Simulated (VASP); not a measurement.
# K3Sr (Fm-3m) in VASP: notebook

The runs below take K3Sr through relaxation of cell and atoms, single point, with r2SCAN.

All numbers are computed with VASP 6.6.1; they aren't measurements. Logs are shortened: lines on timing, memory, paths and dates and some standing lists are left out, and cuts for length are marked.

## Step 1: The cell of the first run

It takes space group Fm-3m (No. 225, cubic). Conventional cell: a = 10.330 Å, b = 10.330 Å, c = 10.330 Å, α = 90.00°, β = 90.00°, γ = 90.00°. Within 5.9 Å of Sr (site symmetry m-3m) lie 14 K at 4.47 to 5.17 Å. K (site symmetry m-3m) has 8 K at 4.47 Å and 6 Sr at 5.17 Å within 5.9 Å. K (site symmetry -43m) has 4 Sr at 4.47 Å and 10 K at 4.47 to 5.17 Å within 5.9 Å.

## Step 2: Relaxation of cell and atoms, r2SCAN

File POSCAR:

```
K3Sr
1.0
    0.0000000000      5.1650000000      5.1650000000
    5.1650000000      0.0000000000      5.1650000000
    5.1650000000      5.1650000000      0.0000000000
Sr K
1 3
Direct
    0.0000000000      0.0000000000      0.0000000000
    0.5000000000      0.5000000000      0.5000000000
    0.2500000000      0.2500000000      0.2500000000
    0.7500000000      0.7500000000      0.7500000000
```

File INCAR.step1:

```
SYSTEM = K3Sr
  ALGO = Normal
  EDIFF = 1E-5
  EDIFFG = -0.005
  ENCUT = 550
  GGA = PE
  GGA_COMPAT = .False.
  IBRION = 2
  ISIF = 3
  ISMEAR = -1
  LASPH = .True.
  LCHARG = .False.
  LREAL = .False.
  LWAVE = .True.
  NELM = 120
  NELMIN = 4
  NSW = 100
  PREC = Accurate
  SIGMA = 0.1
```

File INCAR.step2:

```
SYSTEM = K3Sr
  ALGO = Normal
  EDIFF = 1E-7
  EDIFFG = -0.01
  ENCUT = 550
  GGA_COMPAT = .False.
  IBRION = 2
  ISIF = 3
  ISMEAR = -1
  ISTART = 1
  LASPH = .True.
  LCHARG = .False.
  LMIXTAU = .True.
  LREAL = .False.
  LWAVE = .False.
  METAGGA = R2SCAN
  NELM = 120
  NELMIN = 4
  NSW = 80
  PREC = Accurate
  SIGMA = 0.1
```

File KPOINTS:

```
k-points
0
Gamma
  4 4 4
  0 0 0
```

Potentials or basis: VASP PAW PBE potentials, release 64 (Sr_sv, K_sv).

Run with:

```
$ cat potpaw_PBE.64/Sr_sv/POTCAR potpaw_PBE.64/K_sv/POTCAR > POTCAR
$ cp INCAR.step1 INCAR
$ mpirun -np 1 vasp_std > vasp.out
$ cp INCAR.step2 INCAR
$ mpirun -np 1 vasp_std > vasp.out
```

OUTCAR:

```text
SYSTEM = K3Sr
   EDIFF = 1E-7
   EDIFFG = -0.01
   ENCUT = 550
   IBRION = 2
   ISIF = 3
   ISMEAR = -1
   ISTART = 1
   LASPH = .True.
   LREAL = .False.
   METAGGA = R2SCAN
   NELM = 120
   NELMIN = 4
   NSW = 80
   PREC = Accurate

 ion  position               nearest neighbor table
   1  0.000  0.000  0.000-
   2  0.500  0.500  0.500-
   3  0.250  0.250  0.250-
   4  0.750  0.750  0.750-

  LATTYP: Found a face centered cubic cell.
 ALAT       =    10.3300000000

  Lattice vectors:

 A1 = (   0.0000000000,   5.1650000000,   5.1650000000)
 A2 = (   5.1650000000,   0.0000000000,   5.1650000000)
 A3 = (   5.1650000000,   5.1650000000,   0.0000000000)

Analysis of symmetry for initial positions (statically):
=====================================================================
 Subroutine PRICEL returns:
 Original cell was already a primitive cell.

 Routine SETGRP: Setting up the symmetry group for a
 face centered cubic supercell.

 Subroutine GETGRP returns: Found 48 space group operations
 (whereof 48 operations were pure point group operations)
 out of a pool of 48 trial point group operations.

The static configuration has the point symmetry O_h .

Analysis of symmetry for dynamics (positions and initial velocities):
=====================================================================
 Subroutine PRICEL returns:
 Original cell was already a primitive cell.

 Routine SETGRP: Setting up the symmetry group for a
 face centered cubic supercell.

 Subroutine GETGRP returns: Found 48 space group operations
 (whereof 48 operations were pure point group operations)
 out of a pool of 48 trial point group operations.

The dynamic configuration has the point symmetry O_h .

 Subroutine INISYM returns: Found 48 space group operations
 (whereof 48 operations are pure point group operations),
 and found     1 'primitive' translations

----------------------------------------------------------------------------------------

                                     Primitive cell

  volume of cell :     275.5757

  direct lattice vectors                    reciprocal lattice vectors
     0.000000000  5.165000000  5.165000000    -0.096805421  0.096805421  0.096805421
     5.165000000  0.000000000  5.165000000     0.096805421 -0.096805421  0.096805421
     5.165000000  5.165000000  0.000000000     0.096805421  0.096805421 -0.096805421

  length of vectors
     7.304413050  7.304413050  7.304413050     0.167671908  0.167671908  0.167671908

  position of ions in fractional coordinates (direct lattice)
     0.000000000  0.000000000  0.000000000
     0.500000000  0.500000000  0.500000000
     0.250000000  0.250000000  0.250000000
     0.750000000  0.750000000  0.750000000

  ion indices of the primitive-cell ions
   primitive index   ion index
                 1           1
                 2           2
                 3           3
                 4           4

----------------------------------------------------------------------------------------

 KPOINTS: k-points

Automatic generation of k-mesh.
 Grid dimensions read from file:
 generate k-points for:    4    4    4

 Generating k-lattice:

  Cartesian coordinates                     Fractional coordinates (reciprocal lattice)
    -0.024201355  0.024201355  0.024201355     0.250000000  0.000000000  0.000000000
     0.024201355 -0.024201355  0.024201355     0.000000000  0.250000000  0.000000000
     0.024201355  0.024201355 -0.024201355     0.000000000  0.000000000  0.250000000

  Length of vectors
     0.041917977  0.041917977  0.041917977

  Shift w.r.t. Gamma in fractional coordinates (k-lattice)
     0.000000000  0.000000000  0.000000000

 Subroutine IBZKPT returns following result:
 ===========================================

 Found      8 irreducible k-points:

 Following reciprocal coordinates:
            Coordinates               Weight
  0.000000  0.000000  0.000000      1.000000
  0.250000  0.000000  0.000000      8.000000
  0.500000  0.000000  0.000000      4.000000
  0.250000  0.250000  0.000000      6.000000
  0.500000  0.250000  0.000000     24.000000
 -0.250000  0.250000  0.000000     12.000000
  0.500000  0.500000  0.000000      3.000000
 -0.250000  0.500000  0.250000      6.000000
   k-points           NKPTS =      8   k-points in BZ     NKDIM =      8   number of bands    NBANDS=     22
   number of dos      NEDOS =    301   number of ions     NIONS =      4
   total plane-waves  NPLWV = 175616
   dimension x,y,z NGX =    56 NGY =   56 NGZ =   56
   dimension x,y,z NGXF=   112 NGYF=  112 NGZF=  112
   ions per type =               1   3
   NGX,Y,Z   is equivalent  to a cutoff of  12.75, 12.75, 12.75 a.u.
   NGXF,Y,Z  is equivalent  to a cutoff of  25.49, 25.49, 25.49 a.u.
 SYSTEM =  K3Sr
   PREC   = accura    normal or accurate (medium, high low for compatibility)
   ISTART =      1    job   : 0-new  1-cont  2-samecut
   ICHARG =      0    charge: 1-file 2-atom 10-const
[... 18 lines left out ...]
   NUPDOWN=      -1.0000    fix difference up-down
   EMIN   =  10.00;   EMAX   =-10.00  energy-range for DOS
   EFERMI =   0.00;   METHOD = LEGACY
   ISMEAR =    -1;   SIGMA  =   0.10  broadening in eV -4-tet -1-fermi 0-gaus
   EFERMI_NEDOS =   21; number of points for ismear=-14 and -15
   IALGO  =     38    algorithm
   IMIX   =      4    mixing-type and parameters
     AMIX     =   0.40;   BMIX     =  1.00
     AMIX_MAG =   1.60;   BMIX_MAG =  1.00
  volume/ion in A,a.u.               =      68.89       464.92
  Fermi-wavevector in a.u.,A,eV,Ry     =   0.838292  1.584141  9.561259  0.702733
  Thomas-Fermi vector in A             =   1.952322
   LORBIT       =      0    0 simple, 1 ext, 2 COOP (PROOUT), +10 PAW based schemes
   METAGGA = R2SCAN    functional components
   LHFCALC =     F    Hartree Fock is set to
   AEXX    =    0.0000 exact exchange contribution
   IVDW    =     0    specifies the selected vdW correction
   LEPSILON=     F    determine dielectric tensor
   LRPA    =     F    only Hartree local field effects (RPA)
 conjugate gradient relaxation of ions
 non-spin polarized calculation
  energy-cutoff  :      550.00
  volume of cell :      275.58
 maximum number of plane-waves:      8144
   NGX = 27   NGY = 27   NGZ = 27

--------------------------------------- Ionic step        1  -------------------------------------------

 number of electron      36.9999996 magnetization

 Free energy of the ion-electron system (eV)
  ---------------------------------------------------
  ext. energy  EPLUGINS =         0.00000000
  ---------------------------------------------------
  free energy    TOTEN  =       -32.74789788 eV

  energy without entropy =      -32.64880362  energy(sigma->0) =      -32.69835075

------------------------ aborting loop because EDIFF is reached ----------------------------------------

  FORCE on cell =-STRESS in cart. coord.  units (eV):
  Direction    XX          YY          ZZ          XY          YZ          ZX
  --------------------------------------------------------------------------------------
  -------------------------------------------------------------------------------------
  Total        0.2354015      0.2354015      0.2354015      0.0000000      0.0000000     -0.0000000
  in kB        1.3686074      1.3686074      1.3686074      0.0000000      0.0000000     -0.0000000
  external PRESSURE =       1.3686074 kB  Pullay stress =       0.0000000 kB

 VOLUME and BASIS-vectors are now :
 -----------------------------------------------------------------------------
  energy-cutoff  :      550.00
  volume of cell :      275.58
      direct lattice vectors                 reciprocal lattice vectors
     0.000000000  5.165000000  5.165000000    -0.096805421  0.096805421  0.096805421
     5.165000000  0.000000000  5.165000000     0.096805421 -0.096805421  0.096805421
     5.165000000  5.165000000  0.000000000     0.096805421  0.096805421 -0.096805421
[... 39 lines left out ...]
 POSITION                                       TOTAL-FORCE (eV/Angst)
 -----------------------------------------------------------------------------------
      5.17966      5.17966     10.35933         0.000000     -0.000000     -0.000000
      5.17966      5.17966      5.17966         0.000000     -0.000000     -0.000000
      2.58983      2.58983      2.58983         0.000000      0.000000      0.000000
      7.76950      7.76950      7.76950        -0.000000     -0.000000     -0.000000
 -----------------------------------------------------------------------------------
    total drift:                                0.000000      0.000000      0.000000

  FREE ENERGIE OF THE ION-ELECTRON SYSTEM (eV)
  ---------------------------------------------------
  free  energy   TOTEN  =       -32.7495652310 eV

  energy  without entropy=      -32.6504687728  energy(sigma->0) =      -32.70001700

--------------------------------------- Ionic step        3  -------------------------------------------

 number of electron      36.9999998 magnetization

 Free energy of the ion-electron system (eV)
  ---------------------------------------------------
  ext. energy  EPLUGINS =         0.00000000
  ---------------------------------------------------
  free energy    TOTEN  =       -32.75090177 eV

  energy without entropy =      -32.65173844  energy(sigma->0) =      -32.70132011

 E-fermi :   0.1592     XC(G=0):  -6.2776

 val. band max:        0.0859437864   @ k =   0.2500   0.0000   0.0000
 cond. band min:       0.2543056975   @ k =   0.5000   0.5000   0.0000
 fundamental gap:      0.1683619111
 Fermi energy:         0.1591896213

 k-point     1 :       0.0000    0.0000    0.0000
  band No.  band energies     occupation
      1     -39.0202      2.00000
      2     -33.2719      2.00000
      3     -33.1513      2.00000
      4     -33.1504      2.00000
      5     -20.3256      2.00000
      6     -20.3256      2.00000
[... 14 lines left out ...]
     21       1.2330      0.00004
     22       1.2330      0.00004
[... 195 lines left out ...]
 POSITION                                       TOTAL-FORCE (eV/Angst)
 -----------------------------------------------------------------------------------
      0.00000      0.00000     -0.00000        -0.000000     -0.000000     -0.000000
      5.21341      5.21341      5.21341        -0.000000     -0.000000     -0.000000
      2.60670      2.60670      2.60670         0.000000      0.000000      0.000000
      7.82011      7.82011      7.82011        -0.000000     -0.000000      0.000000
 -----------------------------------------------------------------------------------
    total drift:                                0.000000      0.000000      0.000000

  FREE ENERGIE OF THE ION-ELECTRON SYSTEM (eV)
  ---------------------------------------------------
  free  energy   TOTEN  =       -32.7509017697 eV

  energy  without entropy=      -32.6517384439  energy(sigma->0) =      -32.70132011

 reached required accuracy - stopping structural energy minimisation
```

It took 25 min on 1 thread of Intel Xeon 6975P-C (Granite Rapids), shared host; peak memory 0.52 GiB.

Results:

| Quantity | Value |
| --- | --- |
| Free energy | -32.7509 eV |
| Relaxed volume | 70.85 Å³/atom |
| Relaxed cell | a = 7.373 Å, b = 7.373 Å, c = 7.373 Å, α = 60.00°, β = 60.00°, γ = 60.00° |
| Space group after relaxing (to 0.1 Å) | Fm-3m (No. 225) |
| Energy gained by relaxing | 0.8 meV/atom |
| Ionic steps | 3 |
| Pressure after relaxing | 0.0 GPa |
| Band gap on the k mesh | zero (an odd number of electrons rules out a gap without spin polarisation) |

Step by step:
```tsv
step	energy change (eV)	largest force (eV/Å)	pressure (GPa)	volume (Å³)
1	0.0000	0.0000	0.14	275.58
2	-0.0017	0.0000	0.09	277.93
3	-0.0030	0.0000	-0.01	283.40
```

Final structure:
```yaml
crystal:
  lattice:
    - [0.00000, 5.21341, 5.21341]
    - [5.21341, 0.00000, 5.21341]
    - [5.21341, 5.21341, 0.00000]
  atoms:
    - { symbol: Sr, position: [0.00000, 0.00000, 0.00000] }
    - { symbol: K, position: [0.50000, 0.50000, 0.50000] }
    - { symbol: K, position: [0.25000, 0.25000, 0.25000] }
    - { symbol: K, position: [0.75000, 0.75000, 0.75000] }
```

Caveat: the PAW data sets were made with another functional, which shifts forces and pressure a little.

## Step 3: Single point, r2SCAN

This run uses another cell than the first one, of 69.36 Å³/atom.

File POSCAR:

```
K3Sr
1.0
    0.0000000000      5.1767134259      5.1767134259
    5.1767134259      0.0000000000      5.1767134259
    5.1767134259      5.1767134259      0.0000000000
Sr K
1 3
Direct
    0.0000000000      0.0000000000      0.0000000000
    0.5000000000      0.5000000000      0.5000000000
    0.2500000000      0.2500000000      0.2500000000
    0.7500000000      0.7500000000      0.7500000000
```

File INCAR.step1:

```
  PREC = Accurate
  ENCUT = 520
  ISMEAR = -1
  SIGMA = 0.1
  LREAL = False
  LASPH = True
  NELM = 80
  NBANDS = 26
  GGA = PE
  ALGO = Normal
  EDIFF = 1E-4
  LWAVE = True
  LCHARG = False
```

File INCAR.step2:

```
  PREC = Accurate
  ENCUT = 520
  EDIFF = 1E-6
  ISMEAR = -1
  SIGMA = 0.1
  LREAL = False
  LASPH = True
  NELM = 80
  ALGO = Normal
  ISIF = 2
  LWAVE = False
  LCHARG = False
  METAGGA = R2SCAN
  LMIXTAU = True
  NBANDS = 26
  ISTART = 1
```

File KPOINTS:

```
regular mesh
0
Gamma
  4 4 4
```

Potentials or basis: VASP PAW PBE potentials, release 64 (Sr_sv, K_sv).

Run with:

```
$ cat potpaw_PBE.64/Sr_sv/POTCAR potpaw_PBE.64/K_sv/POTCAR > POTCAR
$ cp INCAR.step1 INCAR
$ mpirun -np 1 vasp_std > vasp.out
$ cp INCAR.step2 INCAR
$ mpirun -np 1 vasp_std > vasp.out
```

Run time: 9.8 min. Hardware: 1 thread of Intel Xeon 8259CL, shared host; peak memory 0.45 GiB.

It converged, with:

```
Free energy            : -32.7482 eV
Pressure               : 0.1 GPa
Band gap on the k mesh : zero (an odd number of electrons rules out a gap without spin polarisation)
```

Levels at points of the mesh, in eV from the Fermi level:
| k point | band 14 | band 15 | band 16 | band 17 | band 18 | band 19 | band 20 | band 21 | band 22 | band 23 |
| --- | --- | --- | --- | --- | --- | --- | --- | --- | --- | --- |
| (0.00, 0.00, 0.00) | -15.99 | -15.99 | -15.99 | -2.71 | 0.93 | 0.93 | 0.93 | 1.06 | 1.06 | 1.30 |
| (0.50, 0.00, 0.00) | -16.00 | -16.00 | -16.00 | -1.70 | -1.19 | 0.79 | 0.79 | 1.01 | 1.01 | 1.14 |
| (0.50, 0.50, 0.00) | -16.00 | -16.00 | -16.00 | -1.33 | -0.88 | 0.09 | 0.19 | 0.47 | 0.47 | 1.75 |

Caveat: the PAW data sets were made with another functional, which shifts forces and pressure a little.

## Step 4: Single point, r2SCAN

This run uses another cell than the first one, of 70.78 Å³/atom.

File POSCAR:

```
K3Sr
1.0
    0.0000000000      5.2116922803      5.2116922803
    5.2116922803      0.0000000000      5.2116922803
    5.2116922803      5.2116922803      0.0000000000
Sr K
1 3
Direct
    0.0000000000      0.0000000000      0.0000000000
    0.5000000000      0.5000000000      0.5000000000
    0.2500000000      0.2500000000      0.2500000000
    0.7500000000      0.7500000000      0.7500000000
```

File INCAR.step1:

```
PREC = Accurate
ENCUT = 520
ISMEAR = -1
SIGMA = 0.1
LREAL = F
LASPH = T
NELM = 60
NBANDS = 26
GGA = PE
ALGO = Normal
EDIFF = 1E-4
LWAVE = T
LCHARG = F
```

File INCAR.step2:

```
PREC = Accurate
ENCUT = 520
EDIFF = 1E-6
ISMEAR = -1
SIGMA = 0.1
LREAL = F
LASPH = T
NELM = 60
ALGO = Normal
ISIF = 2
LWAVE = F
LCHARG = F
METAGGA = R2SCAN
LMIXTAU = T
NBANDS = 26
ISTART = 1
```

KPOINTS is that of step 3.

Run with:

```
$ cat potpaw_PBE.64/Sr_sv/POTCAR potpaw_PBE.64/K_sv/POTCAR > POTCAR
$ cp INCAR.step1 INCAR
$ mpirun -np 1 vasp_std > vasp.out
$ cp INCAR.step2 INCAR
$ mpirun -np 1 vasp_std > vasp.out
```

It took 8 min on 1 thread of Intel Xeon 8259CL, shared host; peak memory 0.48 GiB.

The run converged. Its results:

- Free energy: -32.7504 eV
- Pressure: 0.0 GPa
- Band gap on the k mesh: zero (an odd number of electrons rules out a gap without spin polarisation)

Levels at points of the mesh, in eV from the Fermi level:
```csv
k point,band 14,band 15,band 16,band 17,band 18,band 19,band 20,band 21,band 22,band 23
"(0.00, 0.00, 0.00)",-16.01,-16.01,-16.01,-2.68,0.93,0.93,0.93,1.07,1.07,1.29
"(0.50, 0.00, 0.00)",-16.02,-16.02,-16.02,-1.69,-1.18,0.79,0.79,1.01,1.01,1.13
"(0.50, 0.50, 0.00)",-16.01,-16.01,-16.01,-1.32,-0.87,0.10,0.20,0.46,0.46,1.75
```

Caveat: the PAW data sets were made with another functional, which shifts forces and pressure a little.

## Step 5: Single point, r2SCAN

This run uses another cell than the first one, of 72.19 Å³/atom.

File POSCAR:

```
K3Sr
1.0
    0.0000000000      5.2462078046      5.2462078046
    5.2462078046      0.0000000000      5.2462078046
    5.2462078046      5.2462078046      0.0000000000
Sr K
1 3
Direct
    0.0000000000      0.0000000000      0.0000000000
    0.5000000000      0.5000000000      0.5000000000
    0.2500000000      0.2500000000      0.2500000000
    0.7500000000      0.7500000000      0.7500000000
```

File INCAR.step1:

```
SYSTEM = K3Sr
  ALGO = Normal
  EDIFF = 1E-4
  ENCUT = 520
  GGA = PE
  ISMEAR = -1
  LASPH = .TRUE.
  LCHARG = .FALSE.
  LREAL = .FALSE.
  LWAVE = .TRUE.
  NBANDS = 26
  NELM = 100
  PREC = Accurate
  SIGMA = 0.1
```

File INCAR.step2:

```
SYSTEM = K3Sr
  ALGO = Normal
  EDIFF = 1E-6
  ENCUT = 520
  ISIF = 2
  ISMEAR = -1
  ISTART = 1
  LASPH = .TRUE.
  LCHARG = .TRUE.
  LELF = .TRUE.
  LMIXTAU = .TRUE.
  LREAL = .FALSE.
  LVHAR = .TRUE.
  LWAVE = .FALSE.
  METAGGA = R2SCAN
  NBANDS = 26
  NELM = 100
  PREC = Accurate
  SIGMA = 0.1
```

File KPOINTS:

```
k-points
0
G
  4 4 4
  0 0 0
```

Run with:

```
$ cat potpaw_PBE.64/Sr_sv/POTCAR potpaw_PBE.64/K_sv/POTCAR > POTCAR
$ cp INCAR.step1 INCAR
$ mpirun -np 1 vasp_std > vasp.out
$ cp INCAR.step2 INCAR
$ mpirun -np 1 vasp_std > vasp.out
```

Run time: 8.9 min. Hardware: 1 thread of Intel Xeon 8259CL, shared host; peak memory 0.49 GiB.

It converged, with:

| Quantity | Value |
| --- | --- |
| Free energy | -32.7491 eV |
| Pressure | -0.1 GPa |
| Band gap on the k mesh | zero (an odd number of electrons rules out a gap without spin polarisation) |

Levels at points of the mesh, in eV from the Fermi level:
| k point | band 16 | band 17 | band 18 | band 19 | band 20 | band 21 |
| --- | --- | --- | --- | --- | --- | --- |
| (0.00, 0.00, 0.00) | -16.03 | -2.65 | 0.92 | 0.92 | 0.92 | 1.08 |
| (0.50, 0.00, 0.00) | -16.03 | -1.68 | -1.17 | 0.79 | 0.79 | 1.00 |
| (0.50, 0.50, 0.00) | -16.03 | -1.32 | -0.86 | 0.10 | 0.21 | 0.45 |

Caveat: the PAW data sets were made with another functional, which shifts forces and pressure a little.

## Step 6: Summary

| task | cell | cutoff (eV) | gap on the mesh (eV) | pressure (GPa) |
| --- | --- | --- | --- | --- |
| relaxation of cell and atoms | relaxed from a = 7.304 Å, angles 60.0°, 4 atoms | 550 | none | 0.0 |
| single point | a = 7.321 Å, angles 60.0°, 4 atoms | 520 | none | 0.1 |
| single point | a = 7.370 Å, angles 60.0°, 4 atoms | 520 | none | 0.0 |
| single point | a = 7.419 Å, angles 60.0°, 4 atoms | 520 | none | -0.1 |

Alike in all rows: level r2SCAN; potentials or basis VASP PAW PBE potentials, release 64 (Sr_sv, K_sv); no spin polarisation; k mesh 4 × 4 × 4; smearing fermi-dirac 0.1 eV.

Caveats: the PAW data sets were made with another functional, which shifts forces and pressure a little.

Total energies depend on the potentials used, so only differences within one code and one set of settings carry meaning.

The gap in the log of VASP goes by the Fermi energy; the results here count the filled bands.